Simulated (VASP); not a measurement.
Method: PBE GGA, VASP's PBE PAW potentials (set 64) (plane waves; VASP 6.6.1).

VASP input:

KPOINTS:
```
k-points along high-symmetry lines
15
Line-mode
Reciprocal
  0.000000   0.000000   0.000000 ! GAMMA
  0.000000   0.500000   0.000000 ! X

  0.000000   0.500000   0.000000 ! X
  0.500000   0.500000   0.000000 ! M

  0.500000   0.500000   0.000000 ! M
  0.000000   0.000000   0.000000 ! GAMMA

  0.000000   0.000000   0.000000 ! GAMMA
  0.500000   0.500000   0.500000 ! R

  0.500000   0.500000   0.500000 ! R
  0.000000   0.500000   0.000000 ! X

  0.500000   0.500000   0.500000 ! R
  0.500000   0.500000   0.000000 ! M
```

**POSCAR**
```
In4As3Sb
1
    6.3038913154     0.0000000000     0.0000000000
    0.0000000000     6.3038913154     0.0000000000
    0.0000000000     0.0000000000     6.3038913154
In Sb As
4 1 3
Direct
  0.9921320291   0.9921320291   0.9921320291
  0.5078679709   0.5078679709   0.9921320291
  0.5078679709   0.9921320291   0.5078679709
  0.9921320291   0.5078679709   0.5078679709
  0.2500000000   0.2500000000   0.2500000000
  0.7500000000   0.7500000000   0.2500000000
  0.7500000000   0.2500000000   0.7500000000
  0.2500000000   0.7500000000   0.7500000000
```

**INCAR**
```
SYSTEM = In4As3Sb
PREC = Accurate
ENCUT = 400
EDIFF = 1E-6
NELM = 100
ALGO = Normal
LREAL = .FALSE.
LASPH = .TRUE.
ISMEAR = 0
SIGMA = 0.05
GGA = PE
LMAXMIX = 4
LWAVE = .FALSE.
LCHARG = .FALSE.
ICHARG = 11
```

POTCAR, in this order: In_d Sb As (PBE.64 set). Program: vasp_std. Read from the step before: CHGCAR.

Output of the run:

File OUTCAR:
```
 ion  position               nearest neighbor table
   1  0.992  0.992  0.992-   6 2.70   7 2.70   8 2.70   5 2.82
   2  0.508  0.508  0.992-   6 2.70   7 2.70   8 2.70   5 2.82
   3  0.508  0.992  0.508-   6 2.70   7 2.70   8 2.70   5 2.82
   4  0.992  0.508  0.508-   6 2.70   7 2.70   8 2.70   5 2.82
   5  0.250  0.250  0.250-   1 2.82   2 2.82   3 2.82   4 2.82
   6  0.750  0.750  0.250-   1 2.70   2 2.70   3 2.70   4 2.70
   7  0.750  0.250  0.750-   1 2.70   2 2.70   3 2.70   4 2.70
   8  0.250  0.750  0.750-   1 2.70   2 2.70   3 2.70   4 2.70
  LATTYP: Found a simple cubic cell.
 ALAT       =     6.3038913154
 Subroutine PRICEL returns:
 Original cell was already a primitive cell.
 Subroutine GETGRP returns: Found 24 space group operations
The static configuration has the point symmetry C_3v.
 The point group associated with its full space group is T_d .
The dynamic configuration has the point symmetry C_3v.
 Subroutine INISYM returns: Found 24 space group operations
   k-points           NKPTS =     90   k-points in BZ     NKDIM =     90   number of bands    NBANDS=     43
   number of dos      NEDOS =    301   number of ions     NIONS =      8
   total plane-waves  NPLWV =  74088
   dimension x,y,z NGX =    42 NGY =   42 NGZ =   42
   dimension x,y,z NGXF=    84 NGYF=   84 NGZF=   84
   ions per type =               4   1   3
   PREC   = accura    normal or accurate (medium, high low for compatibility)
...
```

OSZICAR:
```
       N       E                     dE             d eps       ncg     rms          rms(c)
DAV:   1     0.617832653936E+03    0.61783E+03   -0.27704E+04  7740   0.149E+03
DAV:   2     0.473800385093E+02   -0.57045E+03   -0.56058E+03  8013   0.405E+02
DAV:   3    -0.244951246767E+02   -0.71875E+02   -0.69566E+02  9137   0.169E+02
DAV:   4    -0.283756678990E+02   -0.38805E+01   -0.38498E+01  9232   0.407E+01
DAV:   5    -0.285503937187E+02   -0.17473E+00   -0.17455E+00 11859   0.783E+00
DAV:   6    -0.285534751148E+02   -0.30814E-02   -0.30811E-02 11011   0.934E-01
DAV:   7    -0.285536315719E+02   -0.15646E-03   -0.15645E-03 11987   0.217E-01
DAV:   8    -0.285536355960E+02   -0.40242E-05   -0.40248E-05 11399   0.348E-02
DAV:   9    -0.285536357587E+02   -0.16274E-06   -0.16238E-06  6817   0.795E-03
   1 F= -.28553636E+02 E0= -.28551805E+02  d E =-.366100E-02
```

### OUTCAR
```
 val. band max:        4.0285343210   @ k =   0.0000   0.0000   0.0000

 cond. band min:       4.0983870876   @ k =   0.0000   0.0357   0.0000



 k-point     1 :       0.0000    0.0000    0.0000
  band No.  band energies     occupation
      1     -10.4511      2.00000
      2     -10.4511      2.00000
      3     -10.4367      2.00000
      4     -10.3318      2.00000
      5     -10.3318      2.00000
      6     -10.3318      2.00000
      7     -10.2851      2.00000
      8     -10.2851      2.00000
      9     -10.2851      2.00000
     10     -10.2692      2.00000
     11     -10.2692      2.00000
     12     -10.2692      2.00000
     13     -10.2642      2.00000
     14     -10.2642      2.00000
     15     -10.2642      2.00000
     16     -10.2423      2.00000
     17     -10.2423      2.00000
     18     -10.2266      2.00000
     19     -10.2266      2.00000
     20     -10.2266      2.00000
     21      -7.2282      2.00000
     22      -5.7806      2.00000
     23      -5.7806      2.00000
     24      -4.6113      2.00000
     25      -1.5689      2.00000
     26      -1.5689      2.00000
     27      -1.5689      2.00000
     28       1.8727      2.00000
     29       1.8727      2.00000
     30       1.8727      2.00000
     31       1.9526      2.00000
     32       1.9526      2.00000
     33       1.9526      2.00000
     34       3.3429      2.00000
     35       4.0285      1.53323
     36       4.0285      1.53323
     37       4.0285      1.53323
     38       5.5819      0.00000
     39       5.6560      0.00000
     40       5.6560      0.00000
     41       5.8378      0.00000
     42       5.8378      0.00000
     43       5.8378      0.00000

 k-point     2 :       0.0000    0.0357    0.0000
  band No.  band energies     occupation
      1     -10.4510      2.00000
      2     -10.4509      2.00000
      3     -10.4365      2.00000
      4     -10.3321      2.00000
      5     -10.3316      2.00000
      6     -10.3316      2.00000
...
```

The density is held fixed in this step, so its total energy and stress have no physical meaning. The band edges printed by VASP don't enclose a gap: bands 35 to 37 meet at Γ and are partly filled there, so PBE gives zero gap. PBE is known to close the gaps of InAs and InSb, which are semiconductors in reality. Unless said otherwise, spin-orbit coupling is left out, though it shifts the bands of the heavy elements here.

The structure was generated: In4As3Sb was put into an ordered model structure (P-43m), which need not be its known phase. It was relaxed first, which changed the volume by +7 %.
